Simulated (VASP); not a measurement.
These are PBEsol GGA, VASP's PBE PAW potentials (set 64) (plane waves; VASP) values and carry that method's errors.

The input files of a VASP run:

### KPOINTS
```
Regular mesh
0
gamma
 5 5 5
0 0 0
```

**INCAR**
```
SYSTEM = Si2N2O
PREC = Accurate; ENCUT = 520; LREAL = F
LASPH = T
EDIFF = 1E-7; NELM = 100; ALGO = Normal
ISMEAR = 0; SIGMA = 0.01
GGA = PS
ISIF = 2
LWAVE = F; LCHARG = F
DIPOL = 0.123 0.137 0.151
LCALCPOL = T
```

**POSCAR**
```
Si2N2O
1
    4.4664876612    -2.7622574283     0.0000000000
    4.4664876612     2.7622574283     0.0000000000
    0.0000000000     0.0000000000     4.8698489248
Si N O
4 4 2
Direct
  0.3273963547   0.0266096114   0.7906105178
  0.6726036453   0.9733903886   0.2906105178
  0.9733903886   0.6726036453   0.7906105178
  0.0266096114   0.3273963547   0.2906105178
  0.3429056238   0.0956767559   0.3139274745
  0.6570943762   0.9043232441   0.8139274745
  0.9043232441   0.6570943762   0.3139274745
  0.0956767559   0.3429056238   0.8139274745
  0.2093262986   0.7906737014   0.7981940152
  0.7906737014   0.2093262986   0.2981940152
```

POTCAR, in this order: Si N O (PBE.64 set). Program: vasp_std.

The resulting files:

OSZICAR:
```
       N       E                     dE             d eps       ncg     rms          rms(c)
DAV:   1     0.274617438359E+03    0.27462E+03   -0.24515E+04  1620   0.147E+03
DAV:   2    -0.711832532678E+02   -0.34580E+03   -0.33400E+03  2188   0.317E+02
DAV:   3    -0.917098490708E+02   -0.20527E+02   -0.20425E+02  1944   0.864E+01
DAV:   4    -0.920578946322E+02   -0.34805E+00   -0.34710E+00  2056   0.120E+01
DAV:   5    -0.920656594688E+02   -0.77648E-02   -0.77619E-02  1860   0.172E+00    0.286E+01
DAV:   6    -0.783357177369E+02    0.13730E+02   -0.51533E+01  1926   0.368E+01    0.132E+01
DAV:   7    -0.781042052471E+02    0.23151E+00   -0.28610E+00  2110   0.930E+00    0.561E+00
DAV:   8    -0.779996357558E+02    0.10457E+00   -0.21734E-01  1890   0.300E+00    0.216E+00
DAV:   9    -0.779889071680E+02    0.10729E-01   -0.44687E-02  1938   0.149E+00    0.339E-01
DAV:  10    -0.779906348621E+02   -0.17277E-02   -0.12802E-02  2030   0.760E-01    0.221E-01
DAV:  11    -0.779912544367E+02   -0.61957E-03   -0.27198E-03  2036   0.397E-01    0.102E-01
DAV:  12    -0.779916585988E+02   -0.40416E-03   -0.70559E-04  1914   0.166E-01    0.291E-02
DAV:  13    -0.779916727607E+02   -0.14162E-04   -0.17371E-04  2010   0.936E-02    0.158E-02
DAV:  14    -0.779916858581E+02   -0.13097E-04   -0.27779E-05  1926   0.343E-02    0.923E-03
DAV:  15    -0.779916885590E+02   -0.27009E-05   -0.83868E-06  1966   0.181E-02    0.405E-03
DAV:  16    -0.779916887039E+02   -0.14491E-06   -0.18383E-06  2240   0.856E-03    0.169E-03
DAV:  17    -0.779916886746E+02    0.29268E-07   -0.18887E-07  1430   0.347E-03
   1 F= -.77991689E+02 E0= -.77991689E+02  d E =-.123494E-24
```

### OUTCAR
```
------------------------ aborting loop because EDIFF is reached ----------------------------------------
  FORCE on cell =-STRESS in cart. coord.  units (eV):
  Direction    XX          YY          ZZ          XY          YZ          ZX
  --------------------------------------------------------------------------------------
  Total       12.0948563     39.2140557     -5.5131056      0.0000000      0.0000000      0.0000000
  in kB      161.2632929    522.8493475    -73.5074103      0.0000000      0.0000000      0.0000000
  external PRESSURE =     203.5350767 kB  Pullay stress =       0.0000000 kB
  volume of cell :      120.16
      direct lattice vectors                 reciprocal lattice vectors
     4.466487661 -2.762257428  0.000000000     0.111944785 -0.181011369  0.000000000
     4.466487661  2.762257428  0.000000000     0.111944785  0.181011369  0.000000000
     0.000000000  0.000000000  4.869848925     0.000000000  0.000000000  0.205345179
 POSITION                                       TOTAL-FORCE (eV/Angst)
 -----------------------------------------------------------------------------------
      1.58116     -0.83085      3.85015        -2.975647     -0.508999     -1.501981
      7.35181      0.83085      1.41523         2.975647      0.508999     -1.501981
      7.35181     -0.83085      3.85015         2.975647     -0.508999     -1.501981
      1.58116      0.83085      1.41523        -2.975647      0.508999     -1.501981
      1.95892     -0.68291      1.52878        -1.966858     -0.667186      1.485978
      6.97405      0.68291      3.96370         1.966858      0.667186      1.485978
      6.97405     -0.68291      1.52878         1.966858     -0.667186      1.485978
      1.95892      0.68291      3.96370        -1.966858      0.667186      1.485978
      4.46649      1.60583      3.88708        -0.000000     -0.103488      0.032005
      4.46649     -1.60583      1.45216        -0.000000      0.103488      0.032005
 -----------------------------------------------------------------------------------
    total drift:                               -0.000000      0.000000      0.000580
  FREE ENERGIE OF THE ION-ELECTRON SYSTEM (eV)
  ---------------------------------------------------
  free  energy   TOTEN  =       -77.9916886746 eV

  energy  without entropy=      -77.9916886746  energy(sigma->0) =      -77.99168867

            Ionic dipole moment: p[ion]=(   -55.74177    -1.85624   -23.08968 ) |e| Angst

 Total electronic dipole moment: p[elc]=(    -0.00000    -0.00000    -4.14635 ) |e| Angst
```
(Selected blocks of OUTCAR.)

The structure comes from a computed database's Si2N2O entry (Cmc2_1), a phase known from measurement. It was relaxed first.
